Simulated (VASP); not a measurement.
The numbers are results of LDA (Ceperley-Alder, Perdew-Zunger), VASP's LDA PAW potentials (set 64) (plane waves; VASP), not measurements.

VASP ran on this input.

INCAR:
```
SYSTEM=SiC
PREC=Accurate; ENCUT=520; LREAL=.FALSE.
LASPH=.TRUE.
EDIFF=1E-8; NELM=100; ALGO=Normal
ISMEAR=0; SIGMA=0.01
LWAVE=.FALSE.; LCHARG=.FALSE.
LEPSILON=.TRUE.
```

POSCAR:
```
SiC
1
    0.0000000000     2.1942865223     2.1942865223
    2.1942865223     0.0000000000     2.1942865223
    2.1942865223     2.1942865223     0.0000000000
Si C
1 1
Direct
  0.0000000000   0.0000000000   0.0000000000
  0.2500000000   0.2500000000   0.2500000000
```

File KPOINTS:
```
K-points
0
G
10 10 10
```

POTCAR, in this order: Si C (LDA.64 set). Program: vasp_std.

The run wrote:

File OUTCAR:
```
 ion  position               nearest neighbor table
   1  0.000  0.000  0.000-   2 1.90   2 1.90   2 1.90   2 1.90
   2  0.250  0.250  0.250-   1 1.90   1 1.90   1 1.90   1 1.90
  LATTYP: Found a face centered cubic cell.
 ALAT       =     4.3885730446
 Subroutine PRICEL returns:
 Original cell was already a primitive cell.
 Subroutine GETGRP returns: Found 24 space group operations
The static configuration has the point symmetry T_d .
The dynamic configuration has the point symmetry T_d .
 Subroutine INISYM returns: Found 24 space group operations
 Subroutine IBZKPT returns following result:
 Found     47 irreducible k-points:

 Following reciprocal coordinates:
            Coordinates               Weight
  0.000000  0.000000  0.000000      1.000000
  0.100000  0.000000  0.000000      8.000000
  0.200000  0.000000  0.000000      8.000000
  0.300000  0.000000  0.000000      8.000000
  0.400000  0.000000  0.000000      8.000000
  0.500000  0.000000  0.000000      4.000000
  0.100000  0.100000  0.000000      6.000000
  0.200000  0.100000  0.000000     24.000000
  0.300000  0.100000  0.000000     24.000000
...
```

File OUTCAR:
```


 HEAD OF MICROSCOPIC STATIC DIELECTRIC TENSOR (INDEPENDENT PARTICLE, excluding Hartree and local field effects)
 ------------------------------------------------------
           7.408561     0.000000    -0.000000
          -0.000000     7.408561     0.000000
           0.000000     0.000000     7.408561
 ------------------------------------------------------

 MACROSCOPIC STATIC DIELECTRIC TENSOR (including local field effects in DFT)
 ------------------------------------------------------
           7.079947    -0.000000    -0.000000
          -0.000000     7.079947     0.000000
          -0.000000    -0.000000     7.079947
 ------------------------------------------------------

 PIEZOELECTRIC TENSOR (including local field effects)  for field in x, y, z        (e  Angst)
          XX          YY          ZZ          XY          YZ          ZX
  --------------------------------------------------------------------------------
  x     0.00000    -0.00000    -0.00000     0.00000    -1.27839     0.00000
  y    -0.00000     0.00000    -0.00000     0.00000     0.00000    -1.27839
  z    -0.00000    -0.00000     0.00000    -1.27839     0.00000     0.00000

 PIEZOELECTRIC TENSOR (including local field effects)  for field in x, y, z        (C/m^2)
          XX          YY          ZZ          XY          YZ          ZX
  --------------------------------------------------------------------------------
  x     0.00000    -0.00000    -0.00000     0.00000    -0.96932     0.00000
  y    -0.00000     0.00000    -0.00000     0.00000     0.00000    -0.96932
  z    -0.00000    -0.00000     0.00000    -0.96932     0.00000     0.00000

 BORN EFFECTIVE CHARGES (including local field effects) (in |e|, cummulative output)
 ---------------------------------------------------------------------------------
 ion    1
    1     2.68563    -0.00000     0.00000
    2    -0.00000     2.68563    -0.00000
    3     0.00000    -0.00000     2.68563
 ion    2
    1    -2.68563     0.00000    -0.00000
    2     0.00000    -2.68563     0.00000
    3    -0.00000     0.00000    -2.68563
```
(Selected blocks of OUTCAR.)

The compound is SiC in the zinc blende structure. This cell is one point of a volume scan, at 1.04 of the reference volume.
